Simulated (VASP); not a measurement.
# Which face does Pt expose?, part 5 of 5

Aim: compare the low-index faces of Pt at one level of theory.

VASP 6.6.1; PBEsol; plane waves and PAW (Pt).

So far. Step 6 (Surface relaxation, 7 atoms, face Pt(100)): The run ended after 13 ionic steps, 0.026 eV below its first step, once the forces on the free atoms met EDIFFG = -0.03. Step 7 (Vacuum level and density of states, 7 atoms, face …): The vacuum level lies 5.80 eV above the Fermi level at the upper face; both faces agree, as the slab has next to no dipole.

### Step 8. Surface relaxation, 9 atoms, face Pt(110) (continued)

The steps of the relaxation:

```
step  energy less that of the first step (eV)  largest force (eV/Å)
   1                                   0.0000                0.9733
   2                                  -0.1188                0.6592
   3                                  -0.2012                0.3289
   4                                  -0.2156                0.0995
   5                                  -0.2167                0.0746
   6                                  -0.2167                0.0722
   7                                  -0.2167                0.0780
   8                                  -0.2177                0.0514
   9                                  -0.2184                0.0435
  10                                  -0.2194                0.0627
  11                                  -0.2191                0.0980
  12                                  -0.2196                0.0775
  13                                  -0.2204                0.0389
  14                                  -0.2205                0.0353
  15                                  -0.2208                0.0115
```

The atoms that moved most (Å):

```
atom     dx     dy      dz  length
 Pt9  0.000  0.000  -0.142   0.142
 Pt1  0.000  0.000   0.142   0.142
 Pt8  0.000  0.000   0.087   0.087
 Pt2  0.000  0.000  -0.087   0.087
 Pt7  0.000  0.000  -0.038   0.038
 Pt3  0.000  0.000   0.038   0.038
```

Final coordinates:

```
Pt
1.0
     3.91621    0.00000    0.00000
     0.00000    2.76918    0.00000
     0.00000    0.00000   26.07671
Pt
9
Direct
  0.00000 0.00000 0.29307
  0.50000 0.50000 0.33736
  0.00000 0.00000 0.39526
  0.50000 0.50000 0.44672
  0.00000 0.00000 0.50000
  0.50000 0.50000 0.55328
  0.00000 0.00000 0.60474
  0.50000 0.50000 0.66264
  0.00000 0.00000 0.70693
```

The run ended after 15 ionic steps, 0.221 eV below its first step, once the forces on the free atoms met EDIFFG = -0.03.

### Step 9. Potential and states of the slab, 9 atoms, face Pt(110)

Contents of INCAR:

```
SYSTEM = Pt
PREC = Normal
ENCUT = 320
EDIFF = 1E-06
NELM = 120
ISMEAR = 1
SIGMA = 0.15
LREAL = .FALSE.
ALGO = Fast
GGA = PS
NBANDS = 55
LORBIT = 11
LWAVE = .FALSE.
LCHARG = .TRUE.
KPAR = 4
IDIPOL = 3
LDIPOL = .TRUE.
DIPOL = 0.5 0.5 0.5
LVHAR = .TRUE.
LVACPOTAV = .TRUE.
NEDOS = 1500
```

Contents of POSCAR:

```
Pt
1.0
    3.9162069498      0.0000000000      0.0000000000
    0.0000000000      2.7691764907      0.0000000000
    0.0000000000      0.0000000000     26.0767059629
Pt
9
Direct
    0.0000000000      0.0000000000      0.2930657183
    0.5000000000      0.5000000000      0.3373565304
    0.0000000000      0.0000000000      0.3952646929
    0.5000000000      0.5000000000      0.4467177932
    0.0000000000      0.0000000000      0.5000000000
    0.5000000000      0.5000000000      0.5532822068
    0.0000000000      0.0000000000      0.6047353071
    0.5000000000      0.5000000000      0.6626434696
    0.0000000000      0.0000000000      0.7069342817
```

Contents of KPOINTS:

```
Automatic mesh
0
Gamma
8 11 1
0 0 0
```

The projector-augmented-wave data sets are Pt (PBE family, release 64).

Command:

```sh
> mpirun -np 4 vasp_std
```

Log:

```text
[... set-up lines as in an earlier step ...]
 entering main loop
       N       E                     dE             d eps       ncg     rms          rms(c)
DAV:   1     0.472765220601E+03    0.47277E+03   -0.32835E+04  3340   0.987E+02
DAV:   2    -0.359778158688E+02   -0.50874E+03   -0.48012E+03  3993   0.252E+02
DAV:   3    -0.627615729123E+02   -0.26784E+02   -0.24760E+02  3867   0.539E+01
DAV:   4    -0.636547547036E+02   -0.89318E+00   -0.87825E+00  4113   0.994E+00
[...]
RMM:  28    -0.595888310942E+02   -0.32883E-05   -0.14236E-07  1206   0.131E-03    0.202E-03
RMM:  29    -0.595888332470E+02   -0.21528E-05   -0.88707E-08  1293   0.125E-03    0.688E-04
RMM:  30    -0.595888340976E+02   -0.85056E-06   -0.51356E-08   882   0.929E-04
 [... a notice as in an earlier step ...]

   1 F= -.59588834E+02 E0= -.59586239E+02  d E =-.778600E-02
```

Run time: 81 s. Hardware: 4 MPI ranks of AMD EPYC 7R43, shared host; peak memory 0.93 GiB; 5.3 min of CPU time.

OUTCAR, selected parts (step 9):

```text
  Total       -1.4707837     -5.7473325     -0.8320693      0.0000000      0.0000000      0.0000000
  in kB       -8.3327891    -32.5617626     -4.7141249      0.0000000      0.0000000      0.0000000
  external PRESSURE =     -15.2028922 kB  Pullay stress =       0.0000000 kB

 POSITION                                       TOTAL-FORCE (eV/Angst)
 -----------------------------------------------------------------------------------
      0.00000      0.00000      7.64219        -0.000000      0.000000     -0.006590
      1.95810      1.38459      8.79715         0.000000      0.000000      0.003865
      0.00000      0.00000     10.30720        -0.000000      0.000000      0.009237
      1.95810      1.38459     11.64893         0.000000      0.000000     -0.002544
      0.00000      0.00000     13.03835         0.000000      0.000000      0.000000
      1.95810      1.38459     14.42778         0.000000      0.000000      0.002544
      0.00000      0.00000     15.76950        -0.000000      0.000000     -0.009237
      1.95810      1.38459     17.27956         0.000000      0.000000     -0.003865
      0.00000      0.00000     18.43452         0.000000      0.000000      0.006590
 -----------------------------------------------------------------------------------
    total drift:                                0.000000      0.000000     -0.000000

  FREE ENERGIE OF THE ION-ELECTRON SYSTEM (eV)
  ---------------------------------------------------
  free  energy   TOTEN  =       -59.5888340976 eV

  energy  without entropy=      -59.5810481017  energy(sigma->0) =      -59.58623877

[... 2 parts as in an earlier step ...]

[... 1 further part left out ...]
[key lines of the parts left out:]
E-fermi :   2.4719
```

The map of layer states is cut here 0.5 eV above the Fermi level, so it leaves out the states above that.

The vacuum level lies 5.43 eV above the Fermi level at the upper face; both faces agree, as the slab has next to no dipole.

The program found no field-free point at its default tolerance, but its printed level agrees with the flat part of the planar average.

On this mesh the fine structure of the density of states is sampling noise, and high empty states may be cut by the number of bands.

### Step 10. The faces side by side

This step: surfaces of a metal, PBEsol; plane waves and PAW (VASP 6.6.1).

This step runs nothing: it gathers the runs above.

Symmetric slabs, all atoms free. All faces:

```
   face  layers  area a surface atom (Å²)  work function (eV)  surface energy as cut (J/m²)  surface energy relaxed (J/m²)  change of the top spacing (%)
Pt(111)       7                     6.641               5.774                         1.827                          1.823                           0.75
Pt(100)       7                     7.668               5.805                         2.311                          2.284                          -2.74
Pt(110)       9                     10.85               5.432                         2.467                          2.303                         -16.58
```

Each surface energy is the slab's energy less its number of atoms times the bulk energy of -6.9672 eV, over twice the cell's area.

### Step 11. Outcome

```json
{
  "Pt(111)": "1.82 J/m², 5.77 eV",
  "Pt(100)": "2.28 J/m², 5.80 eV",
  "Pt(110)": "2.30 J/m², 5.43 eV"
}
```

In words: The cheapest face is Pt(111) at 1.82 J/m², against 2.28 for Pt(100) and 2.30 for Pt(110). The work functions are 5.80 eV for Pt(100), 5.77 eV for Pt(111) and 5.43 eV for Pt(110). The work functions lie within the mesh's noise of each other at the top. The densest face is also the cheapest, since it cuts the fewest bonds an area. The top spacing changes by +0.8 % on Pt(111), -2.7 % on Pt(100) and -16.6 % on Pt(110), the most on the most open face. One thickness was run for each face, and bulk and slab meshes don't match, which leaves some hundredths of a J/m². The cells are 1 × 1 and can't reconstruct. Spin-orbit coupling is left out, which matters for a heavy metal.

[Lines on the potential files, build, host, timing and source positions are cut from VASP's logs without a mark.]

[Logs are printed without paths, hosts, clocks, repeated set-up lines and the standing remarks that a program may print on its own settings, such as how far it seeks lower states.]

[Hosts, paths, dates, database ids (printed as entryN), source tags and the programs' standing remarks are cut or masked in the printed files.]

[Runs that stopped without an error message from VASP are left out.]

[In band tables of VASP the shares of atoms and orbitals are scaled to a sum of 1 inside the atoms' spheres.]
